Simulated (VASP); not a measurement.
Method: PBE GGA, VASP's PBE PAW potentials (set 64) (plane waves; VASP).

Input for VASP

**POSCAR**
```
CuZn
1
    2.9605579618     0.0000000000    -0.0000000000
    0.0000000000     2.9605579618    -0.0000000000
    0.0000000000     0.0000000000     2.9605579618
Zn Cu
1 1
Direct
  0.4831112916   0.5000000000   0.5000000000
  0.0000000000   0.0000000000   0.0000000000
```

File KPOINTS:
```
Regular mesh
0
gamma
12 12 12
0 0 0
```

INCAR:
```
ISMEAR  =  1
LASPH  =  .True.   # aspherical one-centre terms
ISIF  =  2
SYSTEM  =  CuZn
NELM  =  100
ALGO  =  Normal   # blocked Davidson
ENCUT  =  480   # plane-wave cut-off (eV)
SIGMA  =  0.1   # width (eV)
LMAXMIX  =  4
LREAL  =  .False.   # projection in real space or not
LCHARG  =  .False.
EDIFF  =  1E-7   # SCF stop (eV)
GGA  =  PE
PREC  =  Accurate
LWAVE  =  .False.
```

POTCAR, in this order: Zn Cu (PBE.64 set). Program: vasp_std.

The run wrote:

OSZICAR:
```
       N       E                     dE             d eps       ncg     rms          rms(c)
DAV:   1     0.108144343907E+03    0.10814E+03   -0.11039E+04  6144   0.238E+03
DAV:   2    -0.315442027283E+01   -0.11130E+03   -0.10833E+03  5915   0.320E+02
DAV:   3    -0.605007251758E+01   -0.28957E+01   -0.28880E+01  7203   0.701E+01
DAV:   4    -0.606985389106E+01   -0.19781E-01   -0.19779E-01  6979   0.517E+00
DAV:   5    -0.607010676068E+01   -0.25287E-03   -0.25287E-03  7714   0.614E-01    0.942E+00
DAV:   6    -0.594432220401E+01    0.12578E+00   -0.17167E+01  6412   0.108E+02    0.606E+00
DAV:   7    -0.500924459110E+01    0.93508E+00   -0.38552E+00  6228   0.103E+02    0.221E+00
DAV:   8    -0.501301594254E+01   -0.37714E-02   -0.20126E-01  8003   0.649E+00    0.127E+00
DAV:   9    -0.500347525415E+01    0.95407E-02   -0.22777E-02  7145   0.389E+00    0.486E-02
DAV:  10    -0.500349646193E+01   -0.21208E-04   -0.56238E-04  8623   0.410E-01    0.266E-02
DAV:  11    -0.500349812741E+01   -0.16655E-05   -0.19600E-05  8488   0.108E-01    0.121E-02
DAV:  12    -0.500349727141E+01    0.85600E-06   -0.11486E-06  9116   0.273E-02    0.129E-03
DAV:  13    -0.500349704527E+01    0.22614E-06   -0.32748E-07  6509   0.152E-02    0.117E-03
DAV:  14    -0.500349696129E+01    0.83980E-07   -0.94907E-08  3732   0.932E-03
   1 F= -.50034970E+01 E0= -.50036019E+01  d E =0.314843E-03
```

### OUTCAR
```
------------------------ aborting loop because EDIFF is reached ----------------------------------------
  FORCE on cell =-STRESS in cart. coord.  units (eV):
  Direction    XX          YY          ZZ          XY          YZ          ZX
  --------------------------------------------------------------------------------------
  Total        0.1521829      0.1788441      0.1788441      0.0000000      0.0000000     -0.0000000
  in kB        9.3962760     11.0424258     11.0424258      0.0000000      0.0000000     -0.0000000
  external PRESSURE =      10.4937092 kB  Pullay stress =       0.0000000 kB
  volume of cell :       25.95
      direct lattice vectors                 reciprocal lattice vectors
     2.960557962  0.000000000  0.000000000     0.337774167  0.000000000  0.000000000
     0.000000000  2.960557962  0.000000000     0.000000000  0.337774167  0.000000000
     0.000000000  0.000000000  2.960557962     0.000000000  0.000000000  0.337774167
 POSITION                                       TOTAL-FORCE (eV/Angst)
 -----------------------------------------------------------------------------------
      1.43028      1.48028      1.48028         0.218225     -0.000000      0.000000
      0.00000      0.00000      0.00000        -0.218225      0.000000     -0.000000
 -----------------------------------------------------------------------------------
    total drift:                                0.000611     -0.000000      0.000017
  FREE ENERGIE OF THE ION-ELECTRON SYSTEM (eV)
  ---------------------------------------------------
  free  energy   TOTEN  =        -5.0034969613 eV

  energy  without entropy=       -5.0038118043  energy(sigma->0) =       -5.00360191
```
(Selected blocks of OUTCAR.)

File OUTCAR:
```
 val. band max:        5.2923537513   @ k =   0.3333   0.5000   0.3333

 cond. band min:       5.3100208227   @ k =   0.5000   0.4167   0.2500


 Fermi energy:         5.3065433239

 k-point     1 :       0.0000    0.0000    0.0000
  band No.  band energies     occupation
      1      -4.8245      2.00000
      2      -2.4052      2.00000
      3      -2.4034      2.00000
      4      -1.7352      2.00000
      5      -1.7335      2.00000
      6      -1.7335      2.00000
      7       1.8557      2.00000
      8       1.8591      2.00000
      9       2.6852      2.00000
     10       2.6852      2.00000
     11       2.6861      2.00000
     12      11.5662      0.00000
     13      11.5662      0.00000
     14      11.5802      0.00000
     15      16.5414      0.00000

 k-point     2 :       0.0833    0.0000    0.0000
  band No.  band energies     occupation
      1      -4.7002      2.00000
      2      -2.3915      2.00000
      3      -2.3771      2.00000
      4      -1.7443      2.00000
      5      -1.7443      2.00000
      6      -1.7299      2.00000
      7       1.8525      2.00000
      8       1.8672      2.00000
      9       2.6447      2.00000
     10       2.6447      2.00000
     11       2.6816      2.00000
     12      10.4317      0.00000
     13      11.7541      0.00000
     14      11.7541      0.00000
     15      16.6174      0.00000

 k-point     3 :       0.0000    0.0833    0.0000
  band No.  band energies     occupation
      1      -4.7001      2.00000
      2      -2.3902      2.00000
      3      -2.3784      2.00000
      4      -1.7460      2.00000
      5      -1.7444      2.00000
      6      -1.7283      2.00000
      7       1.8500      2.00000
      8       1.8698      2.00000
      9       2.6451      2.00000
     10       2.6454      2.00000
     11       2.6809      2.00000
     12      10.4224      0.00000
     13      11.7544      0.00000
     14      11.7676      0.00000
     15      16.6098      0.00000
...
```

The compound is CuZn in the CsCl type structure. This cell was strained or had an atom moved on purpose. The electron count is odd and the run is not spin-polarised, which forces a metal.
